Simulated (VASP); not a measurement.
# Li5Lu3 (I4/mmm) in VASP: relaxation of volume and atoms at fixed shape with PBEsol

Aim: the relaxation of volume and atoms at fixed shape of Li5Lu3 with PBEsol.

Everything below comes from runs of VASP 6.6.1. Logs are shortened: lines on timing, memory, paths and dates and some standing lists are left out, and cuts for length are marked.

### Step 1. The cell of the first run

The structure is tetragonal, space group I4/mmm (No. 139). The conventional cell has a = 6.505 Å, b = 6.505 Å, c = 9.200 Å, α = 90.00°, β = 90.00°, γ = 90.00°. Within 4.3 Å of Lu (site symmetry 4/mmm) lie 4 Lu at 3.25 Å and 8 Li at 3.25 Å. Within 4.3 Å of Lu (site symmetry mmm) lie 2 Lu at 3.25 Å and 10 Li at 3.25 Å. Li (site symmetry 2/m) has 6 Lu at 3.25 Å and 6 Li at 3.25 Å within 4.3 Å. Li (site symmetry 4/mmm) has 4 Lu at 3.25 Å and 8 Li at 3.25 Å within 4.3 Å.

### Step 2. Relaxation of volume and atoms at fixed shape, PBEsol

File INCAR:

```
PREC = Accurate
ENCUT = 750
EDIFF = 1E-7
ISMEAR = -1
SIGMA = 0.05
LREAL = False
LASPH = True
NELM = 120
ALGO = Normal
ISIF = 8
LWAVE = False
LCHARG = False
GGA = PS
IBRION = 2
NSW = 80
EDIFFG = -0.02
GGA_COMPAT = False
NELMIN = 4
```

File KPOINTS:

```
regular mesh
0
Gamma
  4 4 4
```

File POSCAR:

```
Li5Lu3
1.0
    0.0000000000      4.6000000000      4.6000000000
    4.6000000000      0.0000000000      4.6000000000
    4.6000000000      4.6000000000      0.0000000000
Lu Li
3 5
Direct
    0.0000000000      0.0000000000      0.0000000000
    0.0000000000      0.0000000000      0.5000000000
    0.5000000000      0.5000000000      0.0000000000
    0.0000000000      0.5000000000      0.0000000000
    0.0000000000      0.5000000000      0.5000000000
    0.5000000000      0.0000000000      0.0000000000
    0.5000000000      0.0000000000      0.5000000000
    0.5000000000      0.5000000000      0.5000000000
```

Potentials or basis: VASP PAW PBE potentials, release 64 (Lu, Li_sv).

Command:

```
$ cat potpaw_PBE.64/Lu/POTCAR potpaw_PBE.64/Li_sv/POTCAR > POTCAR
$ mpirun -np 1 vasp_std > vasp.out
```

OUTCAR:

```text
PREC = Accurate
   ENCUT = 750
   EDIFF = 1E-7
   ISMEAR = -1
   LREAL = False
   LASPH = True
   NELM = 120
   ISIF = 8
   GGA = PS
   IBRION = 2
   NSW = 80
   EDIFFG = -0.02
   NELMIN = 4

 ion  position               nearest neighbor table
   1  0.000  0.000  0.000-   2 3.25   2 3.25   3 3.25   3 3.25
   2  0.000  0.000  0.500-   1 3.25   1 3.25
   3  0.500  0.500  0.000-   1 3.25   1 3.25
   4  0.000  0.500  0.000-
   5  0.000  0.500  0.500-
   6  0.500  0.000  0.000-
   7  0.500  0.000  0.500-
   8  0.500  0.500  0.500-

  LATTYP: Found a face centered cubic cell.
 ALAT       =     9.2000000000

  Lattice vectors:

 A1 = (   0.0000000000,   4.6000000000,   4.6000000000)
 A2 = (   4.6000000000,   0.0000000000,   4.6000000000)
 A3 = (   4.6000000000,   4.6000000000,   0.0000000000)

Analysis of symmetry for initial positions (statically):
=====================================================================
 Subroutine PRICEL returns:
 Original cell was already a primitive cell.

 Routine SETGRP: Setting up the symmetry group for a
 face centered cubic supercell.

 Subroutine GETGRP returns: Found 16 space group operations
 (whereof 16 operations were pure point group operations)
 out of a pool of 48 trial point group operations.

The static configuration has the point symmetry D_4h.

Analysis of symmetry for dynamics (positions and initial velocities):
=====================================================================
 Subroutine PRICEL returns:
 Original cell was already a primitive cell.

 Routine SETGRP: Setting up the symmetry group for a
 face centered cubic supercell.

 Subroutine GETGRP returns: Found 16 space group operations
 (whereof 16 operations were pure point group operations)
 out of a pool of 48 trial point group operations.

The dynamic configuration has the point symmetry D_4h.

 Subroutine INISYM returns: Found 16 space group operations
 (whereof 16 operations are pure point group operations),
 and found     1 'primitive' translations

----------------------------------------------------------------------------------------

                                     Primitive cell

  volume of cell :     194.6720

  direct lattice vectors                    reciprocal lattice vectors
     0.000000000  4.600000000  4.600000000    -0.108695652  0.108695652  0.108695652
     4.600000000  0.000000000  4.600000000     0.108695652 -0.108695652  0.108695652
     4.600000000  4.600000000  0.000000000     0.108695652  0.108695652 -0.108695652

  length of vectors
     6.505382387  6.505382387  6.505382387     0.188266392  0.188266392  0.188266392

  position of ions in fractional coordinates (direct lattice)
     0.000000000  0.000000000  0.000000000
     0.000000000  0.000000000  0.500000000
     0.500000000  0.500000000  0.000000000
     0.000000000  0.500000000  0.000000000
     0.000000000  0.500000000  0.500000000
     0.500000000  0.000000000  0.000000000
     0.500000000  0.000000000  0.500000000
     0.500000000  0.500000000  0.500000000

  ion indices of the primitive-cell ions
   primitive index   ion index
                 1           1
                 2           2
                 3           3
                 4           4
                 5           5
                 6           6
                 7           7
                 8           8

----------------------------------------------------------------------------------------

 KPOINTS: regular mesh

Automatic generation of k-mesh.
 Grid dimensions read from file:
 generate k-points for:    4    4    4

 Generating k-lattice:

  Cartesian coordinates                     Fractional coordinates (reciprocal lattice)
    -0.027173913  0.027173913  0.027173913     0.250000000  0.000000000  0.000000000
     0.027173913 -0.027173913  0.027173913     0.000000000  0.250000000  0.000000000
     0.027173913  0.027173913 -0.027173913     0.000000000  0.000000000  0.250000000

  Length of vectors
     0.047066598  0.047066598  0.047066598

  Shift w.r.t. Gamma in fractional coordinates (k-lattice)
     0.000000000  0.000000000  0.000000000

 Subroutine IBZKPT returns following result:
 ===========================================

 Found     13 irreducible k-points:

 Following reciprocal coordinates:
            Coordinates               Weight
  0.000000  0.000000  0.000000      1.000000
  0.250000  0.000000  0.000000      8.000000
  0.500000  0.000000  0.000000      4.000000
  0.250000  0.250000  0.000000      2.000000
  0.000000  0.250000  0.250000      4.000000
  0.500000  0.250000  0.000000      8.000000
  0.000000  0.500000  0.250000     16.000000
 -0.250000  0.250000  0.000000      4.000000
  0.000000 -0.250000  0.250000      8.000000
  0.500000  0.500000  0.000000      1.000000
  0.000000  0.500000  0.500000      2.000000
 -0.250000  0.500000  0.250000      4.000000
  0.250000 -0.250000  0.500000      2.000000
   k-points           NKPTS =     13   k-points in BZ     NKDIM =     13   number of bands    NBANDS=     54
   number of dos      NEDOS =    301   number of ions     NIONS =      8
   total plane-waves  NPLWV = 216000
   dimension x,y,z NGX =    60 NGY =   60 NGZ =   60
   dimension x,y,z NGXF=   120 NGYF=  120 NGZF=  120
   ions per type =               3   5
   NGX,Y,Z   is equivalent  to a cutoff of  15.33, 15.33, 15.33 a.u.
   NGXF,Y,Z  is equivalent  to a cutoff of  30.67, 30.67, 30.67 a.u.
 SYSTEM =  unknown system
   PREC   = accura    normal or accurate (medium, high low for compatibility)
   ISTART =      0    job   : 0-new  1-cont  2-samecut
   ICHARG =      2    charge: 1-file 2-atom 10-const
   ISPIN  =      1    spin polarized calculation?
   LNONCOLLINEAR =      F non collinear calculations
   LSORBIT =      F    spin-orbit coupling
   LASPH  =      T    aspherical Exc in radial PAW
   ENCUT  =  750.0 eV  55.12 Ry    7.42 a.u.  14.53 14.53 14.53*2*pi/ulx,y,z
   NELM   =    120;   NELMIN=  4; NELMDL= -5     # of ELM steps
   EDIFF  = 0.1E-06   stopping-criterion for ELM
   LREAL  =      F    real-space projection
   EDIFFG = -.2E-01   stopping-criterion for IOM
   NSW    =     80    number of steps for IOM
   IBRION =      2    ionic relax: 0-MD 1-quasi-New 2-CG
   NFREE  =      1    steps in history (QN), initial steepest desc. (CG)
   ISIF   =      8    stress and relaxation
   ISYM   =      2    0-nonsym 1-usesym 2-fastsym
   POTIM  = 0.5000    time-step for ionic-motion
   TEBEG  =    0.0;   TEEND  =   0.0 temperature during run
   PSTRESS=    0.0 pullay stress
   NELECT =      90.0000    total number of electrons
   NUPDOWN=      -1.0000    fix difference up-down
   EMIN   =  10.00;   EMAX   =-10.00  energy-range for DOS
   EFERMI =   0.00;   METHOD = LEGACY
   ISMEAR =    -1;   SIGMA  =   0.05  broadening in eV -4-tet -1-fermi 0-gaus
   EFERMI_NEDOS =   21; number of points for ismear=-14 and -15
   IALGO  =     38    algorithm
   IMIX   =      4    mixing-type and parameters
     AMIX     =   0.40;   BMIX     =  1.00
     AMIX_MAG =   1.60;   BMIX_MAG =  1.00
  volume/ion in A,a.u.               =      24.33       164.21
  Fermi-wavevector in a.u.,A,eV,Ry     =   1.265866  2.392140 21.802213  1.602417
  Thomas-Fermi vector in A             =   2.399097
   LORBIT       =      0    0 simple, 1 ext, 2 COOP (PROOUT), +10 PAW based schemes
   GGA     = PS    functional components
   LHFCALC =     F    Hartree Fock is set to
   AEXX    =    0.0000 exact exchange contribution
   IVDW    =     0    specifies the selected vdW correction
   LEPSILON=     F    determine dielectric tensor
   LRPA    =     F    only Hartree local field effects (RPA)
 conjugate gradient relaxation of ions
 non-spin polarized calculation
  energy-cutoff  :      750.00
  volume of cell :      194.67
 maximum number of plane-waves:      9185
 NGX is ok and might be reduce to    60
   NGX = 29   NGY = 29   NGZ = 29

--------------------------------------- Ionic step        1  -------------------------------------------

 number of electron      90.0000019 magnetization

 Free energy of the ion-electron system (eV)
  ---------------------------------------------------
  ext. energy  EPLUGINS =         0.00000000
  ---------------------------------------------------
  free energy    TOTEN  =       -22.64447339 eV

  energy without entropy =      -22.58262677  energy(sigma->0) =      -22.61355008

------------------------ aborting loop because EDIFF is reached ----------------------------------------

  FORCE on cell =-STRESS in cart. coord.  units (eV):
  Direction    XX          YY          ZZ          XY          YZ          ZX
  --------------------------------------------------------------------------------------
  -------------------------------------------------------------------------------------
  Total       -1.9152989     -1.9152989     -1.2804492      0.0000000      0.0000000      0.0000000
  in kB      -15.7631736    -15.7631736    -10.5382731      0.0000000      0.0000000      0.0000000
  external PRESSURE =     -14.0215401 kB  Pullay stress =       0.0000000 kB

 VOLUME and BASIS-vectors are now :
 -----------------------------------------------------------------------------
  energy-cutoff  :      750.00
  volume of cell :      194.67
      direct lattice vectors                 reciprocal lattice vectors
     0.000000000  4.600000000  4.600000000    -0.108695652  0.108695652  0.108695652
     4.600000000  0.000000000  4.600000000     0.108695652 -0.108695652  0.108695652
     4.600000000  4.600000000  0.000000000     0.108695652  0.108695652 -0.108695652
[... 43 lines left out ...]
 POSITION                                       TOTAL-FORCE (eV/Angst)
 -----------------------------------------------------------------------------------
      4.55274      4.55274      0.00000         0.000000     -0.000000      0.000000
      6.82911      6.82911      9.10548        -0.000000      0.000000      0.000000
      2.27637      2.27637      4.55274        -0.000000      0.000000     -0.000000
      6.82911      4.55274      2.27637        -0.000000      0.000000     -0.000000
      4.55274      2.27637      2.27637        -0.000000      0.000000      0.000000
      4.55274      6.82911      2.27637        -0.000000      0.000000      0.000000
      2.27637      4.55274      2.27637        -0.000000      0.000000      0.000000
      4.55274      4.55274      4.55274        -0.000000      0.000000     -0.000000
 -----------------------------------------------------------------------------------
    total drift:                                0.000000     -0.000000      0.000000

  FREE ENERGIE OF THE ION-ELECTRON SYSTEM (eV)
  ---------------------------------------------------
  free  energy   TOTEN  =       -22.6839896595 eV

  energy  without entropy=      -22.6229386218  energy(sigma->0) =      -22.65346414

--------------------------------------- Ionic step        3  -------------------------------------------

 number of electron      89.9999999 magnetization

 Free energy of the ion-electron system (eV)
  ---------------------------------------------------
  ext. energy  EPLUGINS =         0.00000000
  ---------------------------------------------------
  free energy    TOTEN  =       -22.69600096 eV

  energy without entropy =      -22.63498330  energy(sigma->0) =      -22.66549213

 E-fermi :   1.4176     XC(G=0):  -8.9101

 val. band max:        1.3996157486   @ k =  -0.2500   0.5000   0.2500
 cond. band min:       1.4311040333   @ k =  -0.2500   0.2500   0.0000
 fundamental gap:      0.0314882847
 Fermi energy:         1.4176432237

 k-point     1 :       0.0000    0.0000    0.0000
  band No.  band energies     occupation
      1     -55.4370      2.00000
      2     -55.4358      2.00000
      3     -54.9235      2.00000
      4     -44.3912      2.00000
      5     -43.7423      2.00000
      6     -43.7380      2.00000
[... 752 lines left out ...]
 POSITION                                       TOTAL-FORCE (eV/Angst)
 -----------------------------------------------------------------------------------
      0.00000      0.00000      0.00000        -0.000000      0.000000      0.000000
      2.25464      2.25464      0.00000         0.000000      0.000000     -0.000000
      2.25464      2.25464      4.50929        -0.000000     -0.000000      0.000000
      2.25464      0.00000      2.25464        -0.000000      0.000000      0.000000
      4.50929      2.25464      2.25464        -0.000000      0.000000      0.000000
      0.00000      2.25464      2.25464         0.000000      0.000000      0.000000
      2.25464      4.50929      2.25464        -0.000000      0.000000      0.000000
      4.50929      4.50929      4.50929         0.000000      0.000000      0.000000
 -----------------------------------------------------------------------------------
    total drift:                               -0.000000     -0.000000      0.000000

  FREE ENERGIE OF THE ION-ELECTRON SYSTEM (eV)
  ---------------------------------------------------
  free  energy   TOTEN  =       -22.6960009598 eV

  energy  without entropy=      -22.6349832965  energy(sigma->0) =      -22.66549213

 reached required accuracy - stopping structural energy minimisation
```

It took 9.4 min on 1 thread of Intel Xeon 6975P-C (Granite Rapids), shared host; peak memory 0.64 GiB.

Results:

* Free energy: -22.6960 eV
* Relaxed volume: 22.92 Å³/atom
* Relaxed cell: a = 6.377 Å, b = 6.377 Å, c = 6.377 Å, α = 60.00°, β = 60.00°, γ = 60.00°
* Space group after relaxing (to 0.1 Å): I4/mmm (No. 139)
* Energy gained by relaxing: 6.4 meV/atom
* Ionic steps: 3
* Pressure after relaxing: 0.0 GPa
* Band gap on the k mesh: zero (bands 45 and 46 overlap by 0.56 eV)

Stress tensor (GPa, compression positive):
```
-0.12  0.00  0.00
 0.00 -0.12  0.00
 0.00  0.00  0.22
```

Step by step:
```
step  energy change (eV)  largest force (eV/Å)  pressure (GPa)  volume (Å³)
   1              0.0000                0.0000           -1.40       194.67
   2             -0.0395                0.0000           -0.72       188.73
   3             -0.0515                0.0000           -0.01       183.38
```

Final structure:
```
CELL_PARAMETERS angstrom
0.00000 4.50929 4.50929
4.50929 0.00000 4.50929
4.50929 4.50929 0.00000
ATOMIC_POSITIONS crystal
Lu 0.00000 0.00000 0.00000
Lu 0.00000 0.00000 0.50000
Lu 0.50000 0.50000 0.00000
Li 0.00000 0.50000 0.00000
Li 0.00000 0.50000 0.50000
Li 0.50000 0.00000 0.00000
Li 0.50000 0.00000 0.50000
Li 0.50000 0.50000 0.50000
```

Caveat: the PAW data sets were made with another functional, which shifts forces and pressure a little; spin-orbit coupling is left out, which moves the levels of the heavy elements.

The gap in the log of VASP goes by the Fermi energy; the results here count the filled bands.